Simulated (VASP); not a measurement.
VASP runs on KAg$_{2}$AsO$_{4}$ (space group I-42m) share one base input (PBEsol GGA, plane waves, VASP's PBE PAW potentials (set 64)) and change the settings named in each case.

### KPOINTS
```
K-points
0
Gamma
 5 5 5
0 0 0
```

### INCAR
```
# general
SYSTEM  = KAg2AsO4
PREC    = Accurate
ENCUT   = 400
LREAL   = .False.
LASPH   = .True.

# electronic loop
EDIFF   = 1E-6
NELM    = 100
ALGO    = Normal
LMAXMIX = 4

# smearing
ISMEAR  = -1
SIGMA   = 0.02

# functional
GGA     = PS

# ions
ISIF    = 2

# output
LWAVE   = .False.
LCHARG  = .False.
```

POSCAR:
```
KAg2AsO4
1
   -3.0037450000     3.0037450000     3.6043250000
    3.0037450000    -3.0037450000     3.6043250000
    3.0037450000     3.0037450000    -3.6043250000
K Ag As O
1 2 1 4
Direct
  0.5000000000   0.5000000000   0.0000000000
  0.7500000000   0.2500000000   0.5000000000
  0.2500000000   0.7500000000   0.5000000000
  0.0000000000   0.0000000000   0.0000000000
  0.6944300000   0.0304300000   0.0000000000
  0.9695700000   0.9695700000   0.6640000000
  0.0304300000   0.6944300000   0.0000000000
  0.3055700000   0.3055700000   0.3360000000
```

POTCAR, in this order: K_sv Ag As O (PBE.64 set). Program: vasp_std.

```tsv
change	E(σ→0) (eV/atom)	pressure (GPa)	largest force (eV/Å)	−TS (eV)
base run	-5.1969	-7.48	0.085	-0.0002
GGA removed, POTCAR K_sv Ag As O (LDA.64 set)	-5.5690	-11.17	0.274	-0.0003
GGA_COMPAT = .FALSE., LNONCOLLINEAR = .TRUE., LSORBIT = .TRUE., MAGMOM = 0.0 0.0 0.0 0.0 0.0 0.0 0.0 0.0 0.0 0.0 0.0 0.0 0.0 0.0 0.0 0.0 0.0 0.0 0.0 0.0 0.0 0.0 0.0 0.0, program vasp_ncl	-5.2036	-7.50	0.083	-0.0002
KPOINTS 6×6×6 Γ-centred mesh	-5.1971	-7.49	0.084	-0.0002
```
 Energies of different potentials or functionals have different zeros.  At 400 eV the pressure can carry a Pulay error.

Left out are runs that ran out of time, are held back, or changed the cell or the kind of run, fixed moments of cells without a moment, rows past the twelfth, gaps on odd meshes, pressures of charged cells and columns that move by less than the noise.

The structure comes from a computed database's KAg2AsO4 entry (I-42m); how it stands against other phases isn't given here. The cell was not relaxed at this level, forces remain on its atoms.
